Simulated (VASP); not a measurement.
Calculation: PBE GGA, VASP's PBE PAW potentials (set 64) (plane waves; VASP).

A VASP calculation is set up with these files.

**POSCAR**
```
SrTe
1
    0.0000000000     3.3300000000     3.3300000000
    3.3300000000     0.0000000000     3.3300000000
    3.3300000000     3.3300000000     0.0000000000
Sr Te
1 1
Direct
  0.0000000000   0.0000000000   0.0000000000
  0.5000000000   0.5000000000   0.5000000000
```

File KPOINTS:
```
Automatic mesh
0
Gamma
6 6 6
0 0 0
```

**INCAR**
```
SYSTEM=SrTe
PREC=Normal; ENCUT=500; LREAL=F
LASPH=T
EDIFF=1E-8; NELM=100; ALGO=Normal
ISMEAR=0; SIGMA=0.01
GGA=PE
LWAVE=T; LCHARG=F
```

POTCAR, in this order: Sr_sv_GW Te_GW (PBE.64 set). Program: vasp_std.

The run wrote:

File OSZICAR:
```
       N       E                     dE             d eps       ncg     rms          rms(c)
DAV:   1     0.958772799738E+02    0.95877E+02   -0.63241E+03   384   0.109E+03
DAV:   2    -0.619823128355E+01   -0.10208E+03   -0.95797E+02   524   0.203E+02
DAV:   3    -0.135477069317E+02   -0.73495E+01   -0.73256E+01   476   0.639E+01
DAV:   4    -0.137442425746E+02   -0.19654E+00   -0.19639E+00   556   0.124E+01
DAV:   5    -0.137528239119E+02   -0.85813E-02   -0.85801E-02   532   0.197E+00    0.107E+01
DAV:   6    -0.131170868997E+02    0.63574E+00   -0.95478E-01   456   0.542E+00    0.110E+01
DAV:   7    -0.129902442098E+02    0.12684E+00   -0.46233E-01   508   0.356E+00    0.439E+00
DAV:   8    -0.129896274608E+02    0.61675E-03   -0.21045E-02   536   0.125E+00    0.441E-01
DAV:   9    -0.129909954823E+02   -0.13680E-02   -0.11586E-02   512   0.712E-01    0.266E-01
DAV:  10    -0.129903613322E+02    0.63415E-03   -0.30736E-03   476   0.328E-01    0.172E-01
DAV:  11    -0.129903801880E+02   -0.18856E-04   -0.11528E-04   488   0.798E-02    0.549E-02
DAV:  12    -0.129903799183E+02    0.26975E-06   -0.50407E-06   572   0.168E-02    0.772E-02
DAV:  13    -0.129903794347E+02    0.48360E-06   -0.41718E-07   520   0.587E-03    0.154E-02
DAV:  14    -0.129903795335E+02   -0.98762E-07   -0.47379E-08   500   0.134E-03    0.603E-03
DAV:  15    -0.129903796024E+02   -0.68935E-07   -0.10253E-08   368   0.790E-04    0.177E-03
DAV:  16    -0.129903796117E+02   -0.93166E-08   -0.10872E-09   328   0.295E-04
   1 F= -.12990380E+02 E0= -.12990380E+02  d E =-.679131E-98
```

### OUTCAR
```
------------------------ aborting loop because EDIFF is reached ----------------------------------------
  FORCE on cell =-STRESS in cart. coord.  units (eV):
  Direction    XX          YY          ZZ          XY          YZ          ZX
  --------------------------------------------------------------------------------------
  Total        0.4289555      0.4289555      0.4289555      0.0000000      0.0000000     -0.0000000
  in kB        9.3059383      9.3059383      9.3059383      0.0000000      0.0000000     -0.0000000
  external PRESSURE =       9.3059383 kB  Pullay stress =       0.0000000 kB
  volume of cell :       73.85
      direct lattice vectors                 reciprocal lattice vectors
     0.000000000  3.330000000  3.330000000    -0.150150150  0.150150150  0.150150150
     3.330000000  0.000000000  3.330000000     0.150150150 -0.150150150  0.150150150
     3.330000000  3.330000000  0.000000000     0.150150150  0.150150150 -0.150150150
 POSITION                                       TOTAL-FORCE (eV/Angst)
 -----------------------------------------------------------------------------------
      0.00000      0.00000      0.00000        -0.000000     -0.000000     -0.000000
      3.33000      3.33000      3.33000         0.000000      0.000000      0.000000
 -----------------------------------------------------------------------------------
    total drift:                                0.000000      0.000000      0.000000
  FREE ENERGIE OF THE ION-ELECTRON SYSTEM (eV)
  ---------------------------------------------------
  free  energy   TOTEN  =       -12.9903796117 eV

  energy  without entropy=      -12.9903796117  energy(sigma->0) =      -12.99037961
```
(Selected blocks of OUTCAR.)

The compound is SrTe in the rock salt structure. The cell was not relaxed at this level.
